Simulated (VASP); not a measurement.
Data:

```yaml
crystal:
  lattice:
    - [3.07005, 0.00000, 0.00000]
    - [-1.53503, 2.65874, 0.00000]
    - [0.00000, 0.00000, 4.67843]
  atoms:
    - { symbol: W, position: [0.34566, 0.68209, 0.74745] }
    - { symbol: W, position: [0.65610, 0.31959, 0.25689] }
    - { symbol: C, position: [0.99824, 0.99832, 0.99566] }
```

The numbers are results of PBE GGA, VASP's PBE PAW potentials (set 64) (plane waves; VASP), not measurements. Settings: 400 eV cut-off, 10×10×6 Γ-centred mesh, Gaussian smearing of 0.14 eV, potentials W_sv C.

At this cut-off the stress carries a Pulay error, which pulls relaxed volumes low.

Task: Give the stress tensor in GPa (positive for a compressed cell).

Result: 
```
-1.15   0.46   0.81
 0.46  -3.28   2.15
 0.81   2.15  -0.46
```
The pressure is its mean diagonal, -1.63 GPa.

The structure comes from a computed database's W2C entry; how it stands against other phases isn't given here. The cell was not relaxed at this level, atoms are displaced from their ideal sites.
